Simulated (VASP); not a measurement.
**BeAu with LDA: from relaxation to properties**

Aim: relax BeAu, then compute properties on the relaxed cell. The steps: full relaxation (LDA), second relaxation, density, ELF and potential (LDA), bands along the symmetry lines (LDA), density of states (LDA), zone-centre phonons (LDA) and electric field gradients (LDA). The start is a cell from a database of measured crystal structures.

Program: VASP 6.6.1. Level of theory: LDA; plane waves and PAW (Be, Au). Results are calculated unless marked as measured.

The database entry behind the starting cell is an old determination (1947), so it need not match the best structure at ambient conditions.

### Step 1. Set-up

Before any relaxation, the start is as follows. Symmetry: P2_13, No. 198, cubic system. The conventional cell has a = 4.668 Å, b = 4.668 Å, c = 4.668 Å, α = 90.00°, β = 90.00°, γ = 90.00°. Be has 7 Au at 2.47 to 2.53 Å nearest. Au has 7 Be at 2.47 to 2.53 Å nearest. Farther neighbours are not listed.

As a file:

```cif
data_structure
_symmetry_space_group_name_H-M 'P 1'
_symmetry_Int_Tables_number 1
_cell_length_a 4.6680
_cell_length_b 4.6680
_cell_length_c 4.6680
_cell_angle_alpha 90.000
_cell_angle_beta 90.000
_cell_angle_gamma 90.000
_cell_volume 101.72
loop_
_atom_site_label
_atom_site_type_symbol
_atom_site_fract_x
_atom_site_fract_y
_atom_site_fract_z
_atom_site_occupancy
Be1 Be 0.84400 0.84400 0.84400 1
Be2 Be 0.65600 0.15600 0.34400 1
Be3 Be 0.34400 0.65600 0.15600 1
Be4 Be 0.15600 0.34400 0.65600 1
Au5 Au 0.15000 0.15000 0.15000 1
Au6 Au 0.35000 0.85000 0.65000 1
Au7 Au 0.65000 0.35000 0.85000 1
Au8 Au 0.85000 0.65000 0.35000 1
```

### Step 2. Full relaxation (LDA)

Properties are meant for the cell that this level of theory prefers, so cell and atoms are relaxed first (ISIF = 3) until forces and stress are small; EDIFFG sets the threshold. LDA, the lowest rung, knows the local density alone.

INCAR reads:

```
SYSTEM = BeAu
PREC = Accurate
ENCUT = 400
EDIFF = 1E-06
NELM = 100
ISMEAR = 1
SIGMA = 0.2
LREAL = .FALSE.
ALGO = Normal
GGA = CA
NBANDS = 34
LASPH = .TRUE.
LORBIT = 11
LWAVE = .FALSE.
LCHARG = .FALSE.
KPAR = 4
IBRION = 2
NSW = 60
ISIF = 3
EDIFFG = -0.01
```

POSCAR reads:

```
BeAu
1.0
    4.6680000000      0.0000000000      0.0000000000
    0.0000000000      4.6680000000      0.0000000000
    0.0000000000      0.0000000000      4.6680000000
Be Au
4 4
Direct
    0.8440000000      0.8440000000      0.8440000000
    0.6560000000      0.1560000000      0.3440000000
    0.3440000000      0.6560000000      0.1560000000
    0.1560000000      0.3440000000      0.6560000000
    0.1500000000      0.1500000000      0.1500000000
    0.3500000000      0.8500000000      0.6500000000
    0.6500000000      0.3500000000      0.8500000000
    0.8500000000      0.6500000000      0.3500000000
```

KPOINTS reads:

```
Automatic mesh
0
Gamma
5 5 5
0 0 0
```

The projector-augmented-wave data sets are Be and Au (LDA family, release 64).

On the command line:

```sh
mpirun -np 4 vasp_std
```

The program printed:

```text
[banner, memory and clock lines left out]
running    4 mpi-ranks, on    1 nodes
 distrk:  each k-point on    1 cores,    4 groups
 distr:  one band on    1 cores,    1 groups

 POSCAR found type information on POSCAR BeAu
 POSCAR found :  2 types and       8 ions
 LDA part: xc-table for (Slater(with rela. corr.)+CA(PZ))
 , standard interpolation
 POSCAR, INCAR and KPOINTS ok, starting setup
 FFT: planning ... GRIDC
 FFT: planning ... GRID_SOFT
 FFT: planning ... GRID
 WAVECAR not read
 entering main loop
       N       E                     dE             d eps       ncg     rms          rms(c)
DAV:   1     0.222450779160E+03    0.22245E+03   -0.21631E+04   748   0.116E+03
DAV:   2    -0.330282282507E+02   -0.25548E+03   -0.24692E+03   810   0.259E+02
DAV:   3    -0.414591848519E+02   -0.84310E+01   -0.83182E+01   922   0.432E+01
DAV:   4    -0.415423318791E+02   -0.83147E-01   -0.82917E-01   864   0.437E+00
DAV:   5    -0.415431481210E+02   -0.81624E-03   -0.81561E-03   924   0.442E-01    0.214E+01
DAV:   6    -0.363528701796E+02    0.51903E+01   -0.22802E+01   870   0.317E+01    0.118E+01
DAV:   7    -0.362477755697E+02    0.10509E+00   -0.80835E-01   840   0.564E+00    0.619E+00
DAV:   8    -0.361793966175E+02    0.68379E-01   -0.28344E-02   892   0.815E-01    0.653E-01
DAV:   9    -0.361768200879E+02    0.25765E-02   -0.54959E-03   928   0.515E-01    0.118E-01
DAV:  10    -0.361768637723E+02   -0.43684E-04   -0.27484E-04   844   0.829E-02    0.798E-02
DAV:  11    -0.361768469748E+02    0.16798E-04   -0.27398E-05   880   0.347E-02    0.593E-03
DAV:  12    -0.361768469625E+02    0.12272E-07   -0.13451E-06   532   0.618E-03
   1 F= -.36176847E+02 E0= -.36173203E+02  d E =-.361768E+02
 curvature:   0.00 expect dE= 0.000E+00 dE for cont linesearch  0.000E+00
 trial: gam= 0.00000 g(F)=  0.760E-03 g(S)=  0.146E+00 ort = 0.000E+00 (trialstep = 0.100E+01)
 search vector abs. value=  0.146E+00
 bond charge predicted
       N       E                     dE             d eps       ncg     rms          rms(c)
DAV:   1    -0.378864527119E+02   -0.17096E+01   -0.25692E+01   758   0.364E+01    0.782E+00
DAV:   2    -0.362044437059E+02    0.16820E+01   -0.59474E+00   754   0.177E+01    0.252E+00
DAV:   3    -0.361902251204E+02    0.14219E-01   -0.14221E-01   848   0.202E+00    0.157E+00
DAV:   4    -0.361804904276E+02    0.97347E-02   -0.48966E-02   848   0.809E-01    0.144E-01
DAV:   5    -0.361794810551E+02    0.10094E-02   -0.35826E-03   872   0.388E-01    0.116E-01
DAV:   6    -0.361794905038E+02   -0.94487E-05   -0.35857E-04   888   0.975E-02    0.467E-02
DAV:   7    -0.361794731787E+02    0.17325E-04   -0.27428E-05   862   0.224E-02    0.546E-03
DAV:   8    -0.361794740044E+02   -0.82575E-06   -0.60236E-07   594   0.438E-03
   2 F= -.36179474E+02 E0= -.36175065E+02  d E =-.262704E-02
[... from here on, the cycles between the ionic steps are left out ...]
   3 F= -.36215232E+02 E0= -.36211196E+02  d E =-.383850E-01
   4 F= -.36215222E+02 E0= -.36211178E+02  d E =-.383747E-01
   5 F= -.36216766E+02 E0= -.36212736E+02  d E =-.154448E-02
   6 F= -.36219602E+02 E0= -.36215633E+02  d E =-.438016E-02
   7 F= -.36216790E+02 E0= -.36213039E+02  d E =-.156809E-02
   8 F= -.36219982E+02 E0= -.36216055E+02  d E =-.476040E-02
   9 F= -.36219969E+02 E0= -.36216099E+02  d E =0.126487E-04
  10 F= -.36220085E+02 E0= -.36216185E+02  d E =-.103042E-03
 curvature:  -0.43 expect dE=-0.702E-04 dE for cont linesearch -0.117E-05
 trial: gam= 0.78571 g(F)=  0.650E-04 g(S)=  0.987E-04 ort =-0.261E-04 (trialstep = 0.139E+01)
 search vector abs. value=  0.277E-03
 bond charge predicted
       N       E                     dE             d eps       ncg     rms          rms(c)
DAV:   1    -0.362201858888E+02   -0.99833E-04   -0.76139E-02   752   0.121E+00    0.377E-02
DAV:   2    -0.362202212784E+02   -0.35390E-04   -0.73707E-04   942   0.174E-01    0.187E-02
DAV:   3    -0.362202131213E+02    0.81570E-05   -0.17547E-05   894   0.222E-02    0.110E-02
DAV:   4    -0.362202098437E+02    0.32777E-05   -0.16888E-05   872   0.184E-02    0.259E-03
DAV:   5    -0.362202097076E+02    0.13606E-06   -0.11818E-06   450   0.563E-03
  11 F= -.36220210E+02 E0= -.36216326E+02  d E =-.124558E-03
 trial-energy change:   -0.000125  1 .order   -0.000129   -0.000200   -0.000059
 step:   2.2435(harm=  1.9752)  dis= 0.00173  next Energy=   -36.220227 (dE=-0.141E-03)
 reached required accuracy - stopping structural energy minimisation
```

It took 27 s on 4 MPI ranks of AMD EPYC 9R45, shared host; peak memory 0.57 GiB; 1.7 min of CPU time.

Lines that name or quote the potential files are left out of all logs, and their timing lines are given in words.

Parts of OUTCAR (step 2):

```text
ion  position               nearest neighbor table
   1  0.844  0.844  0.844-   5 2.47   6 2.48   7 2.48   8 2.48   7 2.53   8 2.53   6 2.53
   2  0.656  0.156  0.344-   6 2.47   5 2.48   7 2.48   8 2.48   7 2.53   8 2.53   5 2.53
   3  0.344  0.656  0.156-   7 2.47   6 2.48   5 2.48   8 2.48   8 2.53   6 2.53   5 2.53
   4  0.156  0.344  0.656-   8 2.47   6 2.48   7 2.48   5 2.48   6 2.53   5 2.53   7 2.53
   5  0.150  0.150  0.150-   1 2.47   2 2.48   3 2.48   4 2.48   3 2.53   4 2.53   2 2.53   6 2.88
                             7 2.88   8 2.88   6 2.88   8 2.88   7 2.88
   6  0.350  0.850  0.650-   2 2.47   1 2.48   3 2.48   4 2.48   3 2.53   4 2.53   1 2.53   8 2.88
                             5 2.88   5 2.88   7 2.88   7 2.88   8 2.88
   7  0.650  0.350  0.850-   3 2.47   2 2.48   1 2.48   4 2.48   4 2.53   2 2.53   1 2.53   8 2.88
                             5 2.88   8 2.88   6 2.88   6 2.88   5 2.88
   8  0.850  0.650  0.350-   4 2.47   2 2.48   3 2.48   1 2.48   2 2.53   1 2.53   3 2.53   7 2.88
                             5 2.88   7 2.88   5 2.88   6 2.88   6 2.88

  LATTYP: Found a simple cubic cell.
 ALAT       =     4.6680000000

 Subroutine GETGRP returns: Found 12 space group operations
 (whereof  3 operations were pure point group operations)

The static configuration has the point symmetry C_3 .
 The point group associated with its full space group is T   .

 Found     11 irreducible k-points:

   k-points           NKPTS =     11   k-points in BZ     NKDIM =     11   number of bands    NBANDS=     34

   dimension x,y,z NGX =    30 NGY =   30 NGZ =   30
   dimension x,y,z NGXF=    60 NGYF=   60 NGZF=   60

   ENCUT  =  400.0 eV  29.40 Ry    5.42 a.u.   7.61  7.61  7.61*2*pi/ulx,y,z

   NELECT =      52.0000    total number of electrons

 k-points in reciprocal lattice and weights: Automatic mesh
   0.00000000  0.00000000  0.00000000       0.008
   0.20000000  0.00000000  0.00000000       0.048
   0.40000000  0.00000000  0.00000000       0.048
   0.20000000  0.20000000  0.00000000       0.096
   0.40000000  0.20000000  0.00000000       0.096
  -0.20000000  0.40000000  0.00000000       0.096
   0.40000000  0.40000000  0.00000000       0.096
   0.20000000  0.20000000  0.20000000       0.064
   0.40000000  0.20000000  0.20000000       0.192
   0.40000000  0.40000000  0.20000000       0.192
   0.40000000  0.40000000  0.40000000       0.064

 average (electrostatic) potential at core
       1 -28.2838       2 -28.2838       3 -28.2838       4 -28.2838       5 -65.5415
       6 -65.5415       7 -65.5415       8 -65.5415

 E-fermi :   9.2146

 k-point     1 :       0.0000    0.0000    0.0000
  band No.  band energies     occupation
    ...
     23       6.8877      2.00000
     24       6.8877      2.00000
     25       8.8734      2.03654
     26       8.8734      2.03654
     27       8.8734      2.03654
     28      13.6774      0.00000
     29      13.6774      0.00000
     30      14.0086      0.00000
     31      14.0086      0.00000
     32      14.0086      0.00000
    ...

 k-point     2 :       0.2000    0.0000    0.0000
  band No.  band energies     occupation
    ...
     22       5.8428      2.00000
     23       6.9452      2.00000
     24       7.5860      2.00000
     25       8.4534      2.00000
     26       8.6854      2.00118
     27      10.5993     -0.00000
     28      12.5054     -0.00000
     29      12.5904     -0.00000
     30      12.8431     -0.00000
     31      13.3805      0.00000
    ...

 k-point     3 :       0.4000    0.0000    0.0000
  band No.  band energies     occupation
    ...
     22       5.8601      2.00000
     23       7.3163      2.00000
     24       7.3483      2.00000
     25       8.5135      2.00001
     26       8.9978      2.06357
     27      10.1894     -0.00000
     28      10.9597     -0.00000
     29      12.3033     -0.00000
     30      12.3846     -0.00000
     31      14.4838      0.00000
    ...

  Total       -0.0439676     -0.0439676     -0.0439676     -0.0000000      0.0000000      0.0000000
  in kB       -0.7117018     -0.7117018     -0.7117018     -0.0000000      0.0000000      0.0000000
  external PRESSURE =      -0.7117018 kB  Pullay stress =       0.0000000 kB

  energy-cutoff  :      400.00
  volume of cell :       98.98
      direct lattice vectors                 reciprocal lattice vectors
     4.625747304  0.000000000  0.000000000     0.216181286 -0.000000000 -0.000000000
     0.000000000  4.625747304  0.000000000    -0.000000000  0.216181286 -0.000000000
     0.000000000  0.000000000  4.625747304    -0.000000000 -0.000000000  0.216181286

 POSITION                                       TOTAL-FORCE (eV/Angst)
 -----------------------------------------------------------------------------------
      3.91077      3.91077      3.91077        -0.001918     -0.001918     -0.001918
      3.02785      0.71497      1.59790         0.001918      0.001918     -0.001918
      1.59790      3.02785      0.71497        -0.001918      0.001918      0.001918
      0.71497      1.59790      3.02785         0.001918     -0.001918      0.001918
      0.70761      0.70761      0.70761         0.002109      0.002109      0.002109
      1.60526      3.91814      3.02048        -0.002109     -0.002109      0.002109
      3.02048      1.60526      3.91814         0.002109     -0.002109     -0.002109
      3.91814      3.02048      1.60526        -0.002109      0.002109     -0.002109
 -----------------------------------------------------------------------------------
    total drift:                                0.000000      0.000000     -0.000000

  FREE ENERGIE OF THE ION-ELECTRON SYSTEM (eV)
  ---------------------------------------------------
  free  energy   TOTEN  =       -36.2202097076 eV

  energy  without entropy=      -36.2085573126  energy(sigma->0) =      -36.21632558

 reached required accuracy - stopping structural energy minimisation

 total charge
# of ion       s       p       d       tot
------------------------------------------
    1        0.366   0.567   0.000   0.932
    2        0.366   0.567   0.000   0.932
    3        0.366   0.567   0.000   0.932
    4        0.366   0.567   0.000   0.932
    5        0.663   0.593   8.641   9.896
    6        0.663   0.593   8.641   9.896
    7        0.663   0.593   8.641   9.896
    8        0.663   0.593   8.641   9.896
--------------------------------------------------
tot          4.113   4.637  34.564  43.314

[... 3 further parts left out ...]
```

The k-mesh is coarse for a metal. The run keeps the 12 symmetry operations of its start, so it cannot find a distortion of lower symmetry.

The steps of the relaxation:

| step | energy less that of the first step (eV) | largest force (eV/Å) | pressure (GPa) | volume (Å³) |
| --- | --- | --- | --- | --- |
| 1 | 0.0000 | 0.0473 | -4.47 | 101.72 |
| 2 | -0.0026 | 0.1175 | 4.83 | 96.59 |
| 3 | -0.0384 | 0.0817 | 0.02 | 99.05 |
| 4 | -0.0384 | 0.0826 | 0.11 | 99.00 |
| 5 | -0.0399 | 0.0709 | 0.11 | 98.98 |
| 6 | -0.0428 | 0.0340 | 0.12 | 98.91 |
| 7 | -0.0399 | 0.0765 | 0.22 | 98.77 |
| 8 | -0.0431 | 0.0188 | 0.14 | 98.87 |
| 9 | -0.0431 | 0.0111 | -0.33 | 99.13 |
| 10 | -0.0432 | 0.0150 | -0.12 | 99.00 |
| 11 | -0.0434 | 0.0037 | -0.07 | 98.98 |

| conventional cell, symmetrised | before | after | change |
| --- | --- | --- | --- |
| a (Å) | 4.668 | 4.626 | -0.9 % |
| b (Å) | 4.668 | 4.626 | -0.9 % |
| c (Å) | 4.668 | 4.626 | -0.9 % |
| volume (Å³/atom) | 12.71 | 12.37 | -2.7 % |

The atoms that moved most (Å, as changes of fractional coordinates times the final cell):

| atom | dx | dy | dz | length |
| --- | --- | --- | --- | --- |
| Au5 | 0.014 | 0.014 | 0.014 | 0.024 |
| Au8 | -0.014 | 0.014 | -0.014 | 0.024 |
| Au6 | -0.014 | -0.014 | 0.014 | 0.024 |
| Au7 | 0.014 | -0.014 | -0.014 | 0.024 |
| Be4 | -0.007 | 0.007 | -0.007 | 0.012 |
| Be3 | 0.007 | -0.007 | -0.007 | 0.012 |
| Be2 | -0.007 | -0.007 | 0.007 | 0.012 |
| Be1 | 0.007 | 0.007 | 0.007 | 0.012 |

The relaxed structure:

```xyz
8
Lattice="4.6257 0.0000 0.0000 0.0000 4.6257 0.0000 0.0000 0.0000 4.6257" Properties=species:S:1:pos:R:3 pbc="T T T"
Be    3.9108    3.9108    3.9108
Be    3.0278    0.7150    1.5979
Be    1.5979    3.0278    0.7150
Be    0.7150    1.5979    3.0278
Au    0.7076    0.7076    0.7076
Au    1.6053    3.9181    3.0205
Au    3.0205    1.6053    3.9181
Au    3.9181    3.0205    1.6053
```

Numbers from this step:

```
electrons                       : 52
bands                           : 34
irreducible k-points            : 11
symmetry operations             : 12
free energy (TOTEN)             : -36.22 eV
energy at zero smearing         : -36.22 eV
Fermi energy                    : 9.215 eV
pressure                        : -0.07117 GPa
metallic                        : yes
SCF cycles over all ionic steps : 73
```

It ends with a largest force of 0.004 eV/Å and a pressure of -0.07 GPa. The volume lies -2.7 % from that of the database's start, which holds the thermal and zero-point expansion of its experiment.

(Part 1 of 5 ends here.)

[Lines on the potential files, build, host, timing and source positions are cut from VASP's logs without a mark.]

[Logs are printed without paths, hosts, clocks, repeated set-up lines and the standing remarks that a program may print on its own settings, such as how far it seeks lower states.]

[Hosts, paths, dates, database ids (printed as entryN), source tags and the programs' standing remarks are cut or masked in the printed files.]

[A measured line is paired with the nearest computed mode of its activity, which favours agreement.]

[In band tables of VASP the shares of atoms and orbitals are scaled to a sum of 1 inside the atoms' spheres.]
